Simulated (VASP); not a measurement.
Computed with PBEsol GGA, VASP's PBE PAW potentials (set 64) (plane waves; VASP 6.6.1).

The input files of a VASP run:

**INCAR**
```
SYSTEM = Rh
PREC = Accurate
ENCUT = 400
EDIFF = 1E-6
NELM = 100
ALGO = Normal
LREAL = .FALSE.
LASPH = .TRUE.
ISMEAR = 1
SIGMA = 0.1
GGA = PS
LMAXMIX = 4
LWAVE = .FALSE.
LCHARG = .FALSE.
IBRION = 2
ISIF = 3
NSW = 60
EDIFFG = -0.01
```

### POSCAR
```
Rh
1
   -1.5080310000     1.5080310000     1.5080310000
    1.5080310000    -1.5080310000     1.5080310000
    1.5080310000     1.5080310000    -1.5080310000
Rh
1
Direct
  0.0000000000   0.0000000000   0.0000000000
```

**KPOINTS**
```
K-points
0
gamma
 15 15 15
0 0 0
```

POTCAR, in this order: Rh_pv (PBE.64 set). Program: vasp_std.

The resulting files:

File OSZICAR:
```
       N       E                     dE             d eps       ncg     rms          rms(c)
DAV:   1     0.947370157917E+02    0.94737E+02   -0.82208E+03  2687   0.120E+03
DAV:   2    -0.703805426147E+01   -0.10178E+03   -0.97528E+02  2751   0.345E+02
DAV:   3    -0.825736097996E+01   -0.12193E+01   -0.12077E+01  2991   0.431E+01
DAV:   4    -0.826425623478E+01   -0.68953E-02   -0.68945E-02  2841   0.334E+00
DAV:   5    -0.826435704008E+01   -0.10081E-03   -0.10080E-03  2957   0.378E-01    0.115E+01
DAV:   6    -0.776891063398E+01    0.49545E+00   -0.11965E+00  2733   0.157E+01    0.423E+00
DAV:   7    -0.774761954374E+01    0.21291E-01   -0.23871E-02  2910   0.191E+00    0.197E+00
DAV:   8    -0.774311467095E+01    0.45049E-02   -0.39380E-03  2700   0.103E+00    0.155E-01
DAV:   9    -0.774302575492E+01    0.88916E-04   -0.11358E-04  2979   0.171E-01    0.503E-02
DAV:  10    -0.774303126631E+01   -0.55114E-05   -0.39737E-06  2775   0.311E-02    0.506E-03
DAV:  11    -0.774303120076E+01    0.65553E-07   -0.17249E-07  1452   0.592E-03
   1 F= -.77430312E+01 E0= -.77426691E+01  d E =-.774303E+01
       N       E                     dE             d eps       ncg     rms          rms(c)
DAV:   1    -0.795011713312E+01   -0.20709E+00   -0.31426E+00  2718   0.293E+01    0.318E+00
DAV:   2    -0.774047737156E+01    0.20964E+00   -0.53713E-01  2694   0.107E+01    0.677E-01
DAV:   3    -0.773921011853E+01    0.12673E-02   -0.54173E-03  2793   0.971E-01    0.382E-01
DAV:   4    -0.773957887261E+01   -0.36875E-03   -0.16111E-03  2694   0.513E-01    0.318E-02
DAV:   5    -0.773958037336E+01   -0.15008E-05   -0.53456E-05  2952   0.111E-01    0.155E-02
DAV:   6    -0.773957733566E+01    0.30377E-05   -0.19019E-06  2234   0.198E-02    0.151E-03
DAV:   7    -0.773957730126E+01    0.34400E-07   -0.60778E-08  1338   0.312E-03
   2 F= -.77395773E+01 E0= -.77391946E+01  d E =0.345390E-02
       N       E                     dE             d eps       ncg     rms          rms(c)
DAV:   1    -0.784976274470E+01   -0.11019E+00   -0.15785E+00  2730   0.204E+01    0.249E+00
DAV:   2    -0.774446624768E+01    0.10530E+00   -0.26999E-01  2697   0.761E+00    0.387E-01
DAV:   3    -0.774350953783E+01    0.95671E-03   -0.33949E-03  2805   0.780E-01    0.241E-01
DAV:   4    -0.774372591261E+01   -0.21637E-03   -0.88816E-04  2700   0.382E-01    0.247E-02
DAV:   5    -0.774371744365E+01    0.84690E-05   -0.27896E-05  2916   0.815E-02    0.100E-02
DAV:   6    -0.774371199947E+01    0.54442E-05   -0.13166E-06  1972   0.171E-02    0.857E-04
DAV:   7    -0.774371201022E+01   -0.10754E-07   -0.70368E-08  1335   0.396E-03
   3 F= -.77437120E+01 E0= -.77433432E+01  d E =-.680809E-03
```

OUTCAR:
```
------------------------ aborting loop because EDIFF is reached ----------------------------------------
  FORCE on cell =-STRESS in cart. coord.  units (eV):
  Direction    XX          YY          ZZ          XY          YZ          ZX
  --------------------------------------------------------------------------------------
  Total        0.0001416      0.0001416      0.0001416      0.0000000      0.0000000     -0.0000000
  in kB        0.0164164      0.0164164      0.0164164      0.0000000      0.0000000     -0.0000000
  external PRESSURE =       0.0164164 kB  Pullay stress =       0.0000000 kB
  volume of cell :       13.82
      direct lattice vectors                 reciprocal lattice vectors
    -1.511798152  1.511798152  1.511798152     0.000000000  0.330731982  0.330731982
     1.511798152 -1.511798152  1.511798152     0.330731982  0.000000000  0.330731982
     1.511798152  1.511798152 -1.511798152     0.330731982  0.330731982  0.000000000
 POSITION                                       TOTAL-FORCE (eV/Angst)
 -----------------------------------------------------------------------------------
      0.00000     -0.00000      0.00000        -0.000000     -0.000000      0.000000
 -----------------------------------------------------------------------------------
    total drift:                                0.000000      0.000000      0.000000
  FREE ENERGIE OF THE ION-ELECTRON SYSTEM (eV)
  ---------------------------------------------------
  free  energy   TOTEN  =        -7.7437120102 eV

  energy  without entropy=       -7.7426054887  energy(sigma->0) =       -7.74334317

 reached required accuracy - stopping structural energy minimisation
```
(Selected blocks of OUTCAR.)

CONTCAR:
```
Rh
   1.00000000000000
    -1.5117981522988424    1.5117981522988424    1.5117981522988424
     1.5117981522988424   -1.5117981522988424    1.5117981522988424
     1.5117981522988424    1.5117981522988424   -1.5117981522988424
  Rh
     1
Direct
     0.0000000000000000    0.0000000000000000    0.0000000000000000
```

The structure was generated: Rh was put into the bcc type (Im-3m), which need not be its known phase. This run relaxes it. Symmetry was kept, so distortions that lower it aren't found.
